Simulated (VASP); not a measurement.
Output of a VASP run:

OSZICAR:
```
       N       E                     dE             d eps       ncg     rms          rms(c)
DAV:   1    -0.854586413270E+02   -0.85459E+02   -0.38797E-05  2348   0.601E-02    0.127E-02
DAV:   2    -0.854586373336E+02    0.39934E-05   -0.18870E-05  2464   0.300E-02    0.218E-03
DAV:   3    -0.854586370632E+02    0.27037E-06   -0.33705E-06  1600   0.110E-02    0.197E-03
DAV:   4    -0.854586368882E+02    0.17506E-06   -0.76858E-07  1248   0.596E-03
   1 F= -.85458637E+02 E0= -.85458637E+02  d E =-.132509E-11
```

OUTCAR:
```
------------------------ aborting loop because EDIFF is reached ----------------------------------------
  FORCE on cell =-STRESS in cart. coord.  units (eV):
  Direction    XX          YY          ZZ          XY          YZ          ZX
  --------------------------------------------------------------------------------------
  Total       -4.7292409     -3.5482526     -3.6932367      0.0000000      0.0000000      0.0000000
  in kB      -10.7023320     -8.0297404     -8.3578413      0.0000000      0.0000000      0.0000000
  external PRESSURE =      -9.0299712 kB  Pullay stress =       0.0000000 kB
  volume of cell :      707.98
      direct lattice vectors                 reciprocal lattice vectors
     4.239229528  0.000000000  0.000000000     0.235891922  0.000000000  0.000000000
     0.000000000  5.995176293  0.000000000     0.000000000  0.166800766  0.000000000
     0.000000000  0.000000000 27.857023665     0.000000000  0.000000000  0.035897589
 POSITION                                       TOTAL-FORCE (eV/Angst)
 -----------------------------------------------------------------------------------
      0.00000      0.00000      8.75031         0.000000     -0.000000     -0.008177
      2.11961      2.99759     10.56265         0.000000     -0.000000      0.015150
      0.00000      0.00000     12.96317         0.000000     -0.000000     -0.006903
      2.11961      2.99759     14.89385         0.000000     -0.000000      0.006903
      0.00000      0.00000     17.29437         0.000000     -0.000000     -0.015150
      2.11961      2.99759     19.10671         0.000000     -0.000000      0.008177
      2.11961      1.42098      8.73483        -0.000000     -0.012065     -0.006802
      0.00000      1.44812     10.63494         0.000000      0.003261      0.001109
      0.00000      4.54705     10.63494         0.000000     -0.003261      0.001109
      2.11961      4.57420      8.73483         0.000000      0.012065     -0.006802
      2.11961      1.49459     12.89757         0.000000     -0.002804      0.011901
      0.00000      1.50300     14.95945         0.000000      0.002804     -0.011901
      0.00000      4.49218     14.95945         0.000000     -0.002804     -0.011901
      2.11961      4.50059     12.89757         0.000000      0.002804      0.011901
      2.11961      1.54946     17.22208         0.000000     -0.003261     -0.001109
      0.00000      1.57661     19.12219         0.000000      0.012065      0.006802
      0.00000      4.41856     19.12219         0.000000     -0.012065      0.006802
      2.11961      4.44571     17.22208         0.000000      0.003261     -0.001109
 -----------------------------------------------------------------------------------
    total drift:                                0.000000      0.000000     -0.000000
  FREE ENERGIE OF THE ION-ELECTRON SYSTEM (eV)
  ---------------------------------------------------
  free  energy   TOTEN  =       -85.4586368882 eV

  energy  without entropy=      -85.4586368882  energy(sigma->0) =      -85.45863689

 total charge

# of ion       s       p       d       tot
------------------------------------------
    1        1.505   0.331   9.866  11.701
    2        1.543   0.290   9.863  11.696
    3        1.547   0.278   9.862  11.688
    4        1.547   0.278   9.862  11.688
    5        1.543   0.290   9.863  11.696
    6        1.505   0.331   9.866  11.701
    7        1.755   4.323   0.000   6.077
    8        1.755   4.327   0.000   6.082
    9        1.755   4.327   0.000   6.082
   10        1.755   4.323   0.000   6.077
   11        1.754   4.324   0.000   6.078
   12        1.754   4.324   0.000   6.078
   13        1.754   4.324   0.000   6.078
   14        1.754   4.324   0.000   6.078
   15        1.755   4.327   0.000   6.082
   16        1.755   4.323   0.000   6.077
   17        1.755   4.323   0.000   6.077
   18        1.755   4.327   0.000   6.082
--------------------------------------------------
tot         30.248  53.690  59.182 143.121
```
(Selected blocks of OUTCAR.)

**POSCAR**
```
PbF2(110) slab
1
    4.2392295280     0.0000000000     0.0000000000
    0.0000000000     5.9951762925     0.0000000000
    0.0000000000     0.0000000000    27.8570236650
Pb F
6 12
Direct
  0.0000000000   0.0000000000   0.3141150214
  0.5000000000   0.5000000000   0.3791736837
  0.0000000000   0.0000000000   0.4653465946
  0.5000000000   0.5000000000   0.5346534054
  0.0000000000   0.0000000000   0.6208263163
  0.5000000000   0.5000000000   0.6858849786
  0.5000000000   0.2370198843   0.3135594817
  0.0000000000   0.2415481287   0.3817688872
  0.0000000000   0.7584518713   0.3817688872
  0.5000000000   0.7629801157   0.3135594817
  0.5000000000   0.2492988488   0.4629918419
  0.0000000000   0.2507011512   0.5370081581
  0.0000000000   0.7492988488   0.5370081581
  0.5000000000   0.7507011512   0.4629918419
  0.5000000000   0.2584518713   0.6182311128
  0.0000000000   0.2629801157   0.6864405183
  0.0000000000   0.7370198843   0.6864405183
  0.5000000000   0.7415481287   0.6182311128
```

Question: Reconstruct the remaining input files.

Answer: This is not unique; one that fits is the input of the run itself, PBE GGA, plane waves, VASP's PBE PAW potentials (set 64).

INCAR:
```
LCHARG = F
LASPH = T
GGA = PE   ! PBE
SIGMA = 0.05
NELMIN = 4
LDIPOL = T
LORBIT = 11
ALGO = Normal   ! blocked Davidson
ENCUT = 450   ! plane-wave cut-off (eV)
LVHAR = T
IDIPOL = 3
LWAVE = F
LREAL = Auto
EDIFF = 1E-6
PREC = Normal
DIPOL = 0.5 0.5 0.5
LMAXMIX = 4
SYSTEM = PbF2(110) slab
NELM = 100
ISMEAR = 0   ! Gaussian
```

### KPOINTS
```
K-points
0
G
  5 4 1
0 0 0
```

POTCAR, in this order: Pb_d F (PBE.64 set). Program: vasp_std. Read from the step before: WAVECAR.

At this cut-off the stress carries a Pulay error, which pulls relaxed volumes low.

The cell is a thin slab with vacuum, built from PbF2 (fluorite, the β form): (110) face.
